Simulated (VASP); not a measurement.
# Cu5C2 in VASP: further runs

One slab, Cu5C2, is run at these levels: vdW-DF, vdW-DF2, optB88-vdW, optB86b-vdW, rev-vdW-DF2; tasks: single point.

Program: VASP 6.6.1. These are calculated values, not measurements. Logs are shortened: lines on timing, memory, paths and dates and some standing lists are left out, and cuts for length are marked.

## 1. The slab as given

The cell holds a slab with vacuum, 7 atoms: a = 2.556 Å, b = 2.556 Å, c = 24.448 Å, α = 90.00°, β = 90.00°, γ = 120.00°.

The cell was built by a generator and needn't be a form met in nature.

## 2. Single point, vdW-DF

INCAR reads:

```
  PREC = Accurate
  ENCUT = 520
  EDIFF = 1E-6
  ISMEAR = -1
  SIGMA = 0.05
  LREAL = F
  LASPH = T
  NELM = 100
  ALGO = Fast
  ISIF = 2
  LWAVE = F
  LCHARG = T
  GGA = RE
  LUSE_VDW = T
  AGGAC = 0.0
  LELF = T
  LVHAR = T
  LVACPOTAV = T
  NBANDS = 40
```

KPOINTS reads:

```
Automatic mesh
0
Gamma
  12 12 1
```

POSCAR reads:

```
Cu5C2
1.0
    2.5560000000      0.0000000000      0.0000000000
   -1.2780000000      2.2135609321      0.0000000000
    0.0000000000      0.0000000000     24.4480000000
Cu C
5 2
Direct
    0.0000000000      0.0000000000      0.2658704188
    0.3333333333      0.6666666667      0.3512352749
    0.6666666667      0.3333333333      0.4366001309
    0.0000000000      0.0000000000      0.5219649869
    0.3333333333      0.6666666667      0.6073298429
    0.3333333333      0.6666666667      0.7341295812
    0.6666666667      0.3333333333      0.7341295812
```

Potentials or basis: VASP PAW PBE potentials, release 64 (Cu, C).

Command:

```sh
$ cat potpaw_PBE.64/Cu/POTCAR potpaw_PBE.64/C/POTCAR > POTCAR
$ mpirun -np 1 vasp_std > vasp.out
```

OUTCAR:

```text
PREC = Accurate
   ENCUT = 520
   EDIFF = 1E-6
   ISMEAR = -1
   LREAL = F
   LASPH = T
   NELM = 100
   ISIF = 2
   GGA = RE

 ion  position               nearest neighbor table
   1  0.000  0.000  0.266-   2 2.56   2 2.56   2 2.56
   2  0.333  0.667  0.351-   3 2.56   3 2.56   3 2.56   1 2.56   1 2.56   1 2.56
   3  0.667  0.333  0.437-   2 2.56   4 2.56   2 2.56   4 2.56   4 2.56   2 2.56
   4  0.000  0.000  0.522-   5 2.56   3 2.56   5 2.56   3 2.56   5 2.56   3 2.56
   5  0.333  0.667  0.607-   4 2.56   4 2.56   4 2.56
   6  0.333  0.667  0.734-   7 1.48   7 1.48   7 1.48
   7  0.667  0.333  0.734-   6 1.48   6 1.48   6 1.48

  LATTYP: Found a hexagonal cell.
 ALAT       =     2.5560000000
 C/A-ratio  =     9.5649452269

  Lattice vectors:

 A1 = (   2.5560000000,   0.0000000000,   0.0000000000)
 A2 = (  -1.2780000000,   2.2135609321,   0.0000000000)
 A3 = (   0.0000000000,   0.0000000000,  24.4480000000)

Analysis of symmetry for initial positions (statically):
=====================================================================
 Subroutine PRICEL returns:
 Original cell was already a primitive cell.

 Routine SETGRP: Setting up the symmetry group for a
 hexagonal supercell.

 Subroutine GETGRP returns: Found  6 space group operations
 (whereof  6 operations were pure point group operations)
 out of a pool of 24 trial point group operations.

The static configuration has the point symmetry C_3v.

Analysis of symmetry for dynamics (positions and initial velocities):
=====================================================================
 Subroutine PRICEL returns:
 Original cell was already a primitive cell.

 Routine SETGRP: Setting up the symmetry group for a
 hexagonal supercell.

 Subroutine GETGRP returns: Found  6 space group operations
 (whereof  6 operations were pure point group operations)
 out of a pool of 24 trial point group operations.

The dynamic configuration has the point symmetry C_3v.

 Subroutine INISYM returns: Found  6 space group operations
 (whereof  6 operations are pure point group operations),
 and found     1 'primitive' translations

----------------------------------------------------------------------------------------

                                     Primitive cell

  volume of cell :     138.3234

  direct lattice vectors                    reciprocal lattice vectors
     2.556000000  0.000000000  0.000000000     0.391236307  0.225880387  0.000000000
[... 98 lines left out ...]
   POTIM  = 0.5000    time-step for ionic-motion
   TEBEG  =    0.0;   TEEND  =   0.0 temperature during run
   PSTRESS=    0.0 pullay stress
   NELECT =      63.0000    total number of electrons
   NUPDOWN=      -1.0000    fix difference up-down
   EMIN   =  10.00;   EMAX   =-10.00  energy-range for DOS
   EFERMI =   0.00;   METHOD = LEGACY
   ISMEAR =    -1;   SIGMA  =   0.05  broadening in eV -4-tet -1-fermi 0-gaus
   EFERMI_NEDOS =   21; number of points for ismear=-14 and -15
   IALGO  =     68    algorithm
   IMIX   =      4    mixing-type and parameters
     AMIX     =   0.40;   BMIX     =  1.00
     AMIX_MAG =   1.60;   BMIX_MAG =  1.00
  volume/ion in A,a.u.               =      19.76       133.35
  Fermi-wavevector in a.u.,A,eV,Ry     =   1.259572  2.380247 21.585950  1.586523
  Thomas-Fermi vector in A             =   2.393125
   LORBIT       =      0    0 simple, 1 ext, 2 COOP (PROOUT), +10 PAW based schemes
   GGA     = RE    functional components
   LHFCALC =     F    Hartree Fock is set to
   AEXX    =    0.0000 exact exchange contribution
   IVDW_NL    =     1    kernel type
   BPARAM     = 6.3000
   IVDW    =     0    specifies the selected vdW correction
   LEPSILON=     F    determine dielectric tensor
   LRPA    =     F    only Hartree local field effects (RPA)
 non-spin polarized calculation
 RMM-DIIS sequential band-by-band and
  energy-cutoff  :      520.00
  volume of cell :      138.32
 maximum number of plane-waves:      3748
 NGX is ok and might be reduce to    20
   NGX =  9   NGY =  9   NGZ = 91

 number of electron      63.0000004 magnetization

 Free energy of the ion-electron system (eV)
  ---------------------------------------------------
  ext. energy  EPLUGINS =         0.00000000
  ---------------------------------------------------
  free energy    TOTEN  =       -14.41077929 eV

  energy without entropy =      -14.39511023  energy(sigma->0) =      -14.40294476

 E-fermi :   1.9019     XC(G=0):  -7.6340

 val. band max:        1.8804572768   @ k =   0.0000   0.0000   0.0000
 cond. band min:       1.9334076321   @ k =   0.2500   0.0833   0.0000
 fundamental gap:      0.0529503553
 Fermi energy:         1.9019368153

 k-point     1 :       0.0000    0.0000    0.0000
  band No.  band energies     occupation
      1     -17.1330      2.00000
      2      -7.0287      2.00000
      3      -6.2415      2.00000
      4      -5.5784      2.00000
      5      -4.7512      2.00000
      6      -3.6160      2.00000
[... 806 lines left out ...]
     39       7.9202      0.00000
     40       8.5871      0.00000

------------------------ aborting loop because EDIFF is reached ----------------------------------------

  FORCE on cell =-STRESS in cart. coord.  units (eV):
  Direction    XX          YY          ZZ          XY          YZ          ZX
  --------------------------------------------------------------------------------------
  -------------------------------------------------------------------------------------
  Total       -1.0317191     -1.0317191      2.6877879      0.0000000      0.0000000      0.0000000
  in kB      -11.9502339    -11.9502339     31.1322064      0.0000000      0.0000000      0.0000000
  external PRESSURE =       2.4105796 kB  Pullay stress =       0.0000000 kB

 VOLUME and BASIS-vectors are now :
 -----------------------------------------------------------------------------
  energy-cutoff  :      520.00
  volume of cell :      138.32
      direct lattice vectors                 reciprocal lattice vectors
     2.556000000  0.000000000  0.000000000     0.391236307  0.225880387  0.000000000
    -1.278000000  2.213560932  0.000000000     0.000000000  0.451760774  0.000000000
     0.000000000  0.000000000 24.448000000     0.000000000  0.000000000  0.040903141

 POSITION                                       TOTAL-FORCE (eV/Angst)
 -----------------------------------------------------------------------------------
      0.00000      0.00000      6.50000         0.000000     -0.000000     -0.293844
     -0.00000      1.47571      8.58700         0.000000     -0.000000      0.031215
      1.27800      0.73785     10.67400        -0.000000      0.000000      0.010625
      0.00000      0.00000     12.76100        -0.000000     -0.000000     -0.012468
     -0.00000      1.47571     14.84800        -0.000000      0.000000      0.116997
     -0.00000      1.47571     17.94800         0.000000     -0.000000      0.044357
      1.27800      0.73785     17.94800         0.000000     -0.000000      0.103118
 -----------------------------------------------------------------------------------
    total drift:                                0.000003     -0.000001      0.004142

  FREE ENERGIE OF THE ION-ELECTRON SYSTEM (eV)
  ---------------------------------------------------
  free  energy   TOTEN  =       -14.4107792865 eV

  energy  without entropy=      -14.3951102277  energy(sigma->0) =      -14.40294476

Total vdW correction in eV:     12.0520610
```

OSZICAR:

```text
N       E                     dE             d eps       ncg     rms          rms(c)
DAV:   1     0.601217523449E+03    0.60122E+03   -0.27792E+04  1520   0.214E+03
DAV:   2     0.635944026979E+02   -0.53762E+03   -0.50831E+03  1536   0.430E+02
DAV:   3    -0.144152262705E+02   -0.78010E+02   -0.72024E+02  2096   0.206E+02
[... 19 lines left out ...]
RMM:  23    -0.144106963071E+02   -0.75578E-04   -0.89032E-06  1463   0.169E-02    0.373E-03
RMM:  24    -0.144107348921E+02   -0.38585E-04   -0.69542E-06  1396   0.161E-02    0.335E-03
RMM:  25    -0.144107720302E+02   -0.37138E-04   -0.65924E-06  1468   0.183E-02    0.286E-03
RMM:  26    -0.144107783648E+02   -0.63346E-05   -0.31316E-06  1256   0.151E-02    0.133E-03
RMM:  27    -0.144107792865E+02   -0.92166E-06   -0.11218E-06  1076   0.111E-02
   1 F= -.14410779E+02 E0= -.14402945E+02  d E =-.156691E-01
```

stdout:

```text
POSCAR found type information on POSCAR CuC
 POSCAR found :  2 types and       7 ions
 scaLAPACK will be used
 -----------------------------------------------------------------------------
|                                                                             |
|                                                                             |
|     You have switched on vdW-DFT.                                           |
[... 16 lines left out ...]
 -----------------------------------------------------------------------------

 LDA part: xc-table for (Slater+PW92), standard interpolation
 POSCAR, INCAR and KPOINTS ok, starting setup
 FFT: planning ... GRIDC
 FFT: planning ... GRID_SOFT
 FFT: planning ... GRID
 WAVECAR not read
 entering main loop
```

Run time: 8.3 min. Hardware: 1 thread of Intel Xeon Platinum 8488C (Sapphire Rapids), shared host; peak memory 0.69 GiB.

Results:

```
Free energy            : -14.4108 eV
Largest force          : 0.294 eV/Å
Band gap on the k mesh : none (metal or under the smearing width)
```

Forces on the atoms (eV/Å):
```
Cu   0.000  0.000 -0.294
Cu   0.000  0.000  0.031
Cu   0.000  0.000  0.011
Cu   0.000  0.000 -0.012
Cu   0.000  0.000  0.117
C    0.000  0.000  0.044
C    0.000  0.000  0.103
```

Caveat: the PAW data sets were made with another functional, which shifts forces and pressure a little.

## 3. Single point, vdW-DF2

Edit INCAR of step 2 so:

```diff
@@ -12,5 +12,6 @@
   LCHARG = T
-  GGA = RE
+  GGA = ML
   LUSE_VDW = T
   AGGAC = 0.0
+  ZAB_VDW = -1.8867
   LELF = T
```

KPOINTS is that of step 2.

POSCAR is that of step 2.

Potentials or basis: VASP PAW PBE potentials, release 64 (Cu, C).

Command:

```sh
$ cat potpaw_PBE.64/Cu/POTCAR potpaw_PBE.64/C/POTCAR > POTCAR
$ mpirun -np 1 vasp_std > vasp.out
```

Run time: 8.1 min. Hardware: 1 thread of Intel Xeon Platinum 8488C (Sapphire Rapids), shared host; peak memory 0.69 GiB.

The run converged. Its results:

- Free energy: -16.0432 eV
- Largest force: 0.478 eV/Å
- Band gap on the k mesh: none (metal or under the smearing width)

Forces in eV/Å, atoms in the order of the input:
```
Cu   0.000  0.000 -0.478
Cu   0.000  0.000  0.047
Cu   0.000  0.000  0.014
Cu   0.000  0.000 -0.030
Cu   0.000  0.000  0.254
C    0.000  0.000  0.056
C    0.000  0.000  0.137
```

Levels at points of the mesh, in eV from the Fermi level:
| k point | band 29 | band 30 | band 31 | band 32 | band 33 | band 34 | band 35 | band 36 |
| --- | --- | --- | --- | --- | --- | --- | --- | --- |
| (0.00, 0.00, 0.00) | -2.02 | -1.81 | -1.81 | -1.70 | -1.70 | -0.87 | 0.02 | 3.08 |
| (0.50, 0.00, 0.00) | -1.43 | -0.22 | 0.54 | 1.01 | 1.31 | 1.62 | 1.81 | 4.08 |

Caveat: the PAW data sets were made with another functional, which shifts forces and pressure a little.

## 4. Single point, optB88-vdW

Edit INCAR of step 3 so:

```diff
@@ -12,6 +12,7 @@
   LCHARG = T
-  GGA = ML
+  GGA = BO
   LUSE_VDW = T
   AGGAC = 0.0
-  ZAB_VDW = -1.8867
+  PARAM1 = 0.1833333333
+  PARAM2 = 0.22
   LELF = T
```

KPOINTS is that of step 3.

POSCAR is that of step 3.

Command:

```sh
$ cat potpaw_PBE.64/Cu/POTCAR potpaw_PBE.64/C/POTCAR > POTCAR
$ mpirun -np 1 vasp_std > vasp.out
```

It took 8.2 min on 1 thread of Intel Xeon Platinum 8488C (Sapphire Rapids), shared host; peak memory 0.69 GiB.

It converged, with:

```yaml
Free_energy: -18.5230 eV
Largest_force: 0.071 eV/Å
Band_gap_on_the_k_mesh: none (metal or under the smearing width)
```

Forces on the atoms (eV/Å):
```
Cu   0.000  0.000 -0.003
Cu   0.000  0.000  0.041
Cu   0.000  0.000  0.017
Cu   0.000  0.000 -0.019
Cu   0.000  0.000 -0.071
C    0.000  0.000 -0.014
C    0.000  0.000  0.050
```

Levels at points of the mesh, in eV from the Fermi level:
| k point | band 28 | band 29 | band 30 | band 31 | band 32 | band 33 | band 34 | band 35 | band 36 | band 37 |
| --- | --- | --- | --- | --- | --- | --- | --- | --- | --- | --- |
| (0.00, 0.00, 0.00) | -1.97 | -1.97 | -1.77 | -1.77 | -1.66 | -1.66 | -0.85 | -0.03 | 2.16 | 3.73 |
| (0.50, 0.00, 0.00) | -1.45 | -1.41 | -0.29 | 0.49 | 0.98 | 1.28 | 1.57 | 1.76 | 4.12 | 4.92 |

Caveat: the PAW data sets were made with another functional, which shifts forces and pressure a little.

## 5. Single point, optB86b-vdW

Edit INCAR of step 4 so:

```diff
@@ -12,7 +12,7 @@
   LCHARG = T
-  GGA = BO
+  GGA = MK
   LUSE_VDW = T
   AGGAC = 0.0
-  PARAM1 = 0.1833333333
-  PARAM2 = 0.22
+  PARAM1 = 0.1234
+  PARAM2 = 1.0
   LELF = T
```

KPOINTS is that of step 4.

POSCAR is that of step 4.

Command:

```sh
$ cat potpaw_PBE.64/Cu/POTCAR potpaw_PBE.64/C/POTCAR > POTCAR
$ mpirun -np 1 vasp_std > vasp.out
```

Run time: 8.1 min. Hardware: 1 thread of Intel Xeon Platinum 8488C (Sapphire Rapids), shared host; peak memory 0.7 GiB.

The run converged. Its results:

* Free energy: -19.5820 eV
* Largest force: 0.147 eV/Å
* Band gap on the k mesh: none (metal or under the smearing width)

Forces in eV/Å, atoms in the order of the input:
```
Cu   0.000  0.000  0.121
Cu   0.000  0.000  0.027
Cu   0.000  0.000  0.009
Cu   0.000  0.000 -0.005
Cu   0.000  0.000 -0.147
C    0.000  0.000 -0.030
C    0.000  0.000  0.026
```

Levels at points of the mesh, in eV from the Fermi level:
```tsv
k point	band 28	band 29	band 30	band 31	band 32	band 33	band 34	band 35	band 36	band 37
(0.00, 0.00, 0.00)	-1.93	-1.93	-1.73	-1.73	-1.62	-1.62	-0.86	-0.07	3.15	3.82
(0.50, 0.00, 0.00)	-1.41	-1.37	-0.35	0.46	0.96	1.26	1.54	1.75	4.13	4.94
```

Caveat: the PAW data sets were made with another functional, which shifts forces and pressure a little.

## 6. Single point, rev-vdW-DF2

Edit INCAR of step 5 so:

```diff
@@ -16,3 +16,4 @@
   PARAM1 = 0.1234
-  PARAM2 = 1.0
+  PARAM2 = 0.711357
+  ZAB_VDW = -1.8867
   LELF = T
```

KPOINTS is that of step 5.

POSCAR is that of step 5.

Potentials or basis: VASP PAW PBE potentials, release 64 (Cu, C).

Command:

```sh
$ cat potpaw_PBE.64/Cu/POTCAR potpaw_PBE.64/C/POTCAR > POTCAR
$ mpirun -np 1 vasp_std > vasp.out
```

OUTCAR:

```text
PREC = Accurate
   ENCUT = 520
   EDIFF = 1E-6
   ISMEAR = -1
   LREAL = F
   LASPH = T
   NELM = 100
   ISIF = 2
   GGA = MK

 ion  position               nearest neighbor table
   1  0.000  0.000  0.266-   2 2.56   2 2.56   2 2.56
   2  0.333  0.667  0.351-   3 2.56   3 2.56   3 2.56   1 2.56   1 2.56   1 2.56
   3  0.667  0.333  0.437-   2 2.56   4 2.56   2 2.56   4 2.56   4 2.56   2 2.56
   4  0.000  0.000  0.522-   5 2.56   3 2.56   5 2.56   3 2.56   5 2.56   3 2.56
   5  0.333  0.667  0.607-   4 2.56   4 2.56   4 2.56
   6  0.333  0.667  0.734-   7 1.48   7 1.48   7 1.48
   7  0.667  0.333  0.734-   6 1.48   6 1.48   6 1.48

[... 1022 lines left out ...]
  Total       -5.7152781     -5.7152781     -1.0133760      0.0000000     -0.0000000      0.0000000
  in kB      -66.1991299    -66.1991299    -11.7377687      0.0000000     -0.0000000      0.0000000
  external PRESSURE =     -48.0453429 kB  Pullay stress =       0.0000000 kB

 VOLUME and BASIS-vectors are now :
 -----------------------------------------------------------------------------
  energy-cutoff  :      520.00
  volume of cell :      138.32
      direct lattice vectors                 reciprocal lattice vectors
     2.556000000  0.000000000  0.000000000     0.391236307  0.225880387  0.000000000
    -1.278000000  2.213560932  0.000000000     0.000000000  0.451760774  0.000000000
     0.000000000  0.000000000 24.448000000     0.000000000  0.000000000  0.040903141

 POSITION                                       TOTAL-FORCE (eV/Angst)
 -----------------------------------------------------------------------------------
      0.00000      0.00000      6.50000        -0.000000     -0.000000      0.095589
     -0.00000      1.47571      8.58700        -0.000000      0.000000      0.029955
      1.27800      0.73785     10.67400         0.000000     -0.000000      0.009642
      0.00000      0.00000     12.76100         0.000000      0.000000     -0.008038
     -0.00000      1.47571     14.84800         0.000000     -0.000000     -0.132918
     -0.00000      1.47571     17.94800         0.000000      0.000000     -0.026525
      1.27800      0.73785     17.94800         0.000000      0.000000      0.032296
 -----------------------------------------------------------------------------------
    total drift:                                0.000003     -0.000001      0.001743

  FREE ENERGIE OF THE ION-ELECTRON SYSTEM (eV)
  ---------------------------------------------------
  free  energy   TOTEN  =       -21.3622191292 eV

  energy  without entropy=      -21.3469087980  energy(sigma->0) =      -21.35456396

Total vdW correction in eV:     11.0791725
```

stdout:

```text
POSCAR found type information on POSCAR CuC
 POSCAR found :  2 types and       7 ions
 scaLAPACK will be used
 -----------------------------------------------------------------------------
|                                                                             |
|                                                                             |
|     You have switched on vdW-DFT.                                           |
[... 16 lines left out ...]
 -----------------------------------------------------------------------------

 LDA part: xc-table for (Slater+PW92), standard interpolation
 POSCAR, INCAR and KPOINTS ok, starting setup
 FFT: planning ... GRIDC
 FFT: planning ... GRID_SOFT
 FFT: planning ... GRID
 WAVECAR not read
 entering main loop
```

Run time: 8.5 min. Hardware: 1 thread of Intel Xeon Platinum 8488C (Sapphire Rapids), shared host; peak memory 0.7 GiB.

Results:

* Free energy: -21.3622 eV
* Largest force: 0.133 eV/Å
* Band gap on the k mesh: none (metal or under the smearing width)

Forces on the atoms (eV/Å):
```
Cu   0.000  0.000  0.096
Cu   0.000  0.000  0.030
Cu   0.000  0.000  0.010
Cu   0.000  0.000 -0.008
Cu   0.000  0.000 -0.133
C    0.000  0.000 -0.027
C    0.000  0.000  0.032
```

Caveat: the PAW data sets were made with another functional, which shifts forces and pressure a little.

## 7. The runs side by side

```tsv
level	gap on the mesh (eV)	largest force (eV/Å)
vdW-DF	none	0.29
vdW-DF2	none	0.48
optB88-vdW	none	0.07
optB86b-vdW	none	0.15
rev-vdW-DF2	none	0.13
```

Alike in all rows: task single point; potentials or basis VASP PAW PBE potentials, release 64 (Cu, C); no spin polarisation; cell as given; k mesh 12 × 12 × 1; cutoff (eV) 520; smearing fermi-dirac 0.05 eV.

Every run on the cell as given and a fine mesh finds a metal.

Caveats: the PAW data sets were made with another functional, which shifts forces and pressure a little.

Absolute energies hang on the potentials; compare differences alone.
